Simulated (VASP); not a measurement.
These are PBE GGA, VASP's PBE PAW potentials (set 64) (plane waves; VASP) values and carry that method's errors.

Input for VASP

POSCAR:
```
Al3Pt2
4.207140
  1.0000000000   0.0000000000   0.0000000000
 -0.5000000000   0.8660253759   0.0000000000
  0.0000000000   0.0000000000   1.2333699378
Al Pt
3 2
Direct
  0.0000000000   0.0000000000   0.0000000000
  0.3333330000   0.6666670000   0.6468300000
  0.6666670000   0.3333330000   0.3531700000
  0.3333330000   0.6666670000   0.1661300000
  0.6666670000   0.3333330000   0.8338700000
```

**KPOINTS**
```
Automatic mesh
0
Gamma
8 8 6
0 0 0
```

INCAR:
```
SIGMA = 0.1   # width (eV)
LCHARG = .FALSE.
ISIF = 2   # forces and stress, cell fixed
ISMEAR = 1
ALGO = Normal   # blocked Davidson
LWAVE = .FALSE.
GGA = PE   # PBE
EDIFF = 1E-6
NBANDS = 22
PREC = Accurate
LREAL = .FALSE.   # projection in real space or not
LASPH = .TRUE.   # aspherical one-centre terms
SYSTEM = Al3Pt2
ENCUT = 400
LMAXMIX = 6   # l cut-off of mixed one-centre charges
NELM = 100   # most electronic steps
```

POTCAR, in this order: Al Pt (PBE.64 set). Program: vasp_std.

Output of the run:

OSZICAR:
```
       N       E                     dE             d eps       ncg     rms          rms(c)
DAV:   1     0.955197276084E+02    0.95520E+02   -0.10530E+04  2200   0.903E+02
DAV:   2    -0.258797821477E+02   -0.12140E+03   -0.11255E+03  2602   0.194E+02
DAV:   3    -0.297055853368E+02   -0.38258E+01   -0.37891E+01  2786   0.328E+01
DAV:   4    -0.297402128746E+02   -0.34628E-01   -0.34622E-01  2470   0.366E+00
DAV:   5    -0.297407878176E+02   -0.57494E-03   -0.57492E-03  2778   0.494E-01    0.140E+01
DAV:   6    -0.286081634651E+02    0.11326E+01   -0.58121E+00  2554   0.176E+01    0.450E+00
DAV:   7    -0.284197597868E+02    0.18840E+00   -0.53377E-01  2440   0.520E+00    0.287E+00
DAV:   8    -0.283573052841E+02    0.62455E-01   -0.63733E-02  2676   0.180E+00    0.528E-01
DAV:   9    -0.283561447083E+02    0.11606E-02   -0.54362E-03  2506   0.515E-01    0.237E-01
DAV:  10    -0.283563562055E+02   -0.21150E-03   -0.82113E-04  2506   0.189E-01    0.382E-02
DAV:  11    -0.283563342744E+02    0.21931E-04   -0.83178E-05  2648   0.694E-02    0.128E-02
DAV:  12    -0.283563376883E+02   -0.34139E-05   -0.98442E-06  2458   0.175E-02    0.423E-03
DAV:  13    -0.283563373199E+02    0.36837E-06   -0.46465E-07  1758   0.487E-03
   1 F= -.28356337E+02 E0= -.28356912E+02  d E =0.172447E-02
```

**OUTCAR**
```
------------------------ aborting loop because EDIFF is reached ----------------------------------------
  FORCE on cell =-STRESS in cart. coord.  units (eV):
  Direction    XX          YY          ZZ          XY          YZ          ZX
  --------------------------------------------------------------------------------------
  Total        1.8106714      1.8106712      1.9595237      0.0000000      0.0000000      0.0000000
  in kB       36.4724844     36.4724820     39.4708280      0.0000000      0.0000000      0.0000000
  external PRESSURE =      37.4719314 kB  Pullay stress =       0.0000000 kB
  volume of cell :       79.54
      direct lattice vectors                 reciprocal lattice vectors
     4.207140000  0.000000000  0.000000000     0.237691163  0.137231061  0.000000000
    -2.103570000  3.643490000  0.000000000     0.000000000  0.274462123  0.000000000
     0.000000000  0.000000000  5.188960000     0.000000000  0.000000000  0.192716845
 POSITION                                       TOTAL-FORCE (eV/Angst)
 -----------------------------------------------------------------------------------
      0.00000      0.00000      0.00000         0.000000      0.000000      0.000000
     -0.00000      2.42899      3.35637         0.000000      0.000000     -0.040011
      2.10357      1.21450      1.83259         0.000000     -0.000000      0.040011
     -0.00000      2.42899      0.86204        -0.000000      0.000000     -0.004759
      2.10357      1.21450      4.32692        -0.000000     -0.000000      0.004759
 -----------------------------------------------------------------------------------
    total drift:                                0.000000     -0.000000      0.000000
  FREE ENERGIE OF THE ION-ELECTRON SYSTEM (eV)
  ---------------------------------------------------
  free  energy   TOTEN  =       -28.3563373199 eV

  energy  without entropy=      -28.3580617927  energy(sigma->0) =      -28.35691214
```
(Selected blocks of OUTCAR.)

The structure comes from a computed database's Al3Pt2 entry (P-3m1); how it stands against other phases isn't given here. The cell was not relaxed at this level. The run is one of a series of settings (NBANDS = 22 against the base run), some of them coarse on purpose. The electron count is odd and the run is not spin-polarised, which forces a metal.
